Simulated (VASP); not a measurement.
These are PBE GGA, VASP's PBE PAW potentials (set 64) (plane waves; VASP) values and carry that method's errors.

VASP input:

### POSCAR
```
Be2C
1
    0.0000000000     2.1645254480     2.1645254480
    2.1645254480     0.0000000000     2.1645254480
    2.1645254480     2.1645254480     0.0000000000
Be C
2 1
Direct
  0.2500000000   0.2500000000   0.2500000000
  0.7500000000   0.7500000000   0.7500000000
  0.0000000000   0.0000000000   0.0000000000
```

INCAR:
```
SYSTEM = Be2C
PREC = Accurate
ENCUT = 520
EDIFF = 1E-7
NELM = 100
ALGO = Normal
LREAL = .FALSE.
LASPH = .TRUE.
ISMEAR = -5
GGA = PE
LWAVE = .FALSE.
LCHARG = .TRUE.
LORBIT = 11
NEDOS = 601
ISIF = 2
```

### KPOINTS
```
Regular mesh
0
G
10 10 10
0 0 0
```

POTCAR, in this order: Be C (PBE.64 set). Program: vasp_std.

The run wrote:

### OUTCAR
```
 ion  position               nearest neighbor table
   1  0.250  0.250  0.250-   3 1.87   3 1.87   3 1.87   3 1.87   2 2.16   2 2.16   2 2.16   2 2.16
                             2 2.16   2 2.16
   2  0.750  0.750  0.750-   3 1.87   3 1.87   3 1.87   3 1.87   1 2.16   1 2.16   1 2.16   1 2.16
                             1 2.16   1 2.16
   3  0.000  0.000  0.000-   2 1.87   2 1.87   2 1.87   1 1.87   2 1.87   1 1.87   1 1.87   1 1.87
  LATTYP: Found a face centered cubic cell.
 ALAT       =     4.3290508960
 Subroutine PRICEL returns:
 Original cell was already a primitive cell.
 Subroutine GETGRP returns: Found 48 space group operations
The static configuration has the point symmetry O_h .
The dynamic configuration has the point symmetry O_h .
 Subroutine INISYM returns: Found 48 space group operations
 Subroutine IBZKPT returns following result:
 Found     47 irreducible k-points:

 Following reciprocal coordinates:
            Coordinates               Weight
  0.000000  0.000000  0.000000      1.000000
  0.100000  0.000000  0.000000      8.000000
  0.200000  0.000000  0.000000      8.000000
  0.300000  0.000000  0.000000      8.000000
  0.400000  0.000000  0.000000      8.000000
  0.500000  0.000000  0.000000      4.000000
  0.100000  0.100000  0.000000      6.000000
  0.200000  0.100000  0.000000     24.000000
  0.300000  0.100000  0.000000     24.000000
  0.400000  0.100000  0.000000     24.000000
  0.500000  0.100000  0.000000     24.000000
 -0.400000  0.100000  0.000000     24.000000
 -0.300000  0.100000  0.000000     24.000000
 -0.200000  0.100000  0.000000     24.000000
 -0.100000  0.100000  0.000000     12.000000
  0.200000  0.200000  0.000000      6.000000
  0.300000  0.200000  0.000000     24.000000
  0.400000  0.200000  0.000000     24.000000
  0.500000  0.200000  0.000000     24.000000
 -0.400000  0.200000  0.000000     24.000000
 -0.300000  0.200000  0.000000     24.000000
 -0.200000  0.200000  0.000000     12.000000
  0.300000  0.300000  0.000000      6.000000
  0.400000  0.300000  0.000000     24.000000
  0.500000  0.300000  0.000000     24.000000
 -0.400000  0.300000  0.000000     24.000000
 -0.300000  0.300000  0.000000     12.000000
  0.400000  0.400000  0.000000      6.000000
  0.500000  0.400000  0.000000     24.000000
 -0.400000  0.400000  0.000000     12.000000
  0.500000  0.500000  0.000000      3.000000
  0.300000  0.200000  0.100000     24.000000
  0.400000  0.200000  0.100000     48.000000
  0.500000  0.200000  0.100000     48.000000
 -0.400000  0.200000  0.100000     24.000000
  0.400000  0.300000  0.100000     24.000000
  0.500000  0.300000  0.100000     48.000000
 -0.400000  0.300000  0.100000     48.000000
 -0.300000  0.300000  0.100000     48.000000
 -0.200000  0.300000  0.100000     24.000000
   k-points           NKPTS =     47   k-points in BZ     NKDIM =     47   number of bands    NBANDS=      8
   number of dos      NEDOS =    601   number of ions     NIONS =      3
   total plane-waves  NPLWV =  13824
   dimension x,y,z NGX =    24 NGY =   24 NGZ =   24
   dimension x,y,z NGXF=    48 NGYF=   48 NGZF=   48
   ions per type =               2   1
   PREC   = accura    normal or accurate (medium, high low for compatibility)
   ISTART =      0    job   : 0-new  1-cont  2-samecut
   ICHARG =      2    charge: 1-file 2-atom 10-const
   ISPIN  =      1    spin polarized calculation?
   LNONCOLLINEAR =      F non collinear calculations
   LSORBIT =      F    spin-orbit coupling
   INIWAV =      1    electr: 0-lowe 1-rand  2-diag
   ENCUT  =  520.0 eV  38.22 Ry    6.18 a.u.   5.69  5.69  5.69*2*pi/ulx,y,z
   NELM   =    100;   NELMIN=  2; NELMDL= -5     # of ELM steps
   EDIFF  = 0.1E-06   stopping-criterion for ELM
...
```

### OSZICAR
```
       N       E                     dE             d eps       ncg     rms          rms(c)
DAV:   1     0.219567438268E+01    0.21957E+01   -0.41046E+03   752   0.918E+02
DAV:   2    -0.182792370793E+02   -0.20475E+02   -0.19901E+02  1216   0.124E+02
DAV:   3    -0.185602365991E+02   -0.28100E+00   -0.28099E+00   904   0.149E+01
DAV:   4    -0.185612160179E+02   -0.97942E-03   -0.97942E-03  1216   0.908E-01
DAV:   5    -0.185612168725E+02   -0.85459E-06   -0.85459E-06   904   0.166E-02    0.535E+00
DAV:   6    -0.175207658382E+02    0.10405E+01   -0.41511E+00   792   0.115E+01    0.215E+00
DAV:   7    -0.174649297449E+02    0.55836E-01   -0.15324E-01  1080   0.317E+00    0.126E+00
DAV:   8    -0.174556648529E+02    0.92649E-02   -0.10001E-02   792   0.149E+00    0.148E-01
DAV:   9    -0.174557016717E+02   -0.36819E-04   -0.54980E-05  1264   0.714E-02    0.115E-01
DAV:  10    -0.174557465444E+02   -0.44873E-04   -0.13395E-04   840   0.102E-01    0.117E-02
DAV:  11    -0.174557430867E+02    0.34577E-05   -0.36576E-05   864   0.342E-02    0.299E-03
DAV:  12    -0.174557428893E+02    0.19736E-06   -0.13281E-06   896   0.991E-03    0.120E-03
DAV:  13    -0.174557428969E+02   -0.75349E-08   -0.74757E-08   544   0.239E-03
   1 F= -.17455743E+02 E0= -.17455743E+02  d E =0.000000E+00
```

### OUTCAR
```
------------------------ aborting loop because EDIFF is reached ----------------------------------------
  FORCE on cell =-STRESS in cart. coord.  units (eV):
  Direction    XX          YY          ZZ          XY          YZ          ZX
  --------------------------------------------------------------------------------------
  Total        0.0386690      0.0386690      0.0386690     -0.0000000     -0.0000000      0.0000000
  in kB        3.0546096      3.0546096      3.0546096     -0.0000000     -0.0000000      0.0000000
  external PRESSURE =       3.0546096 kB  Pullay stress =       0.0000000 kB
  volume of cell :       20.28
      direct lattice vectors                 reciprocal lattice vectors
     0.000000000  2.164525448  2.164525448    -0.230997515  0.230997515  0.230997515
     2.164525448  0.000000000  2.164525448     0.230997515 -0.230997515  0.230997515
     2.164525448  2.164525448  0.000000000     0.230997515  0.230997515 -0.230997515
  FREE ENERGIE OF THE ION-ELECTRON SYSTEM (eV)
  ---------------------------------------------------
  free  energy   TOTEN  =       -17.4557428969 eV

  energy  without entropy=      -17.4557428969  energy(sigma->0) =      -17.45574290

 total charge

# of ion       s       p       d       tot
------------------------------------------
    1        0.427   0.839   0.000   1.266
    2        0.427   0.839   0.000   1.266
    3        0.805   1.696   0.000   2.501
--------------------------------------------------
tot          1.659   3.375   0.000   5.034
```
(Selected blocks of OUTCAR.)

The compound is Be2C in the antifluorite structure. It was relaxed first.
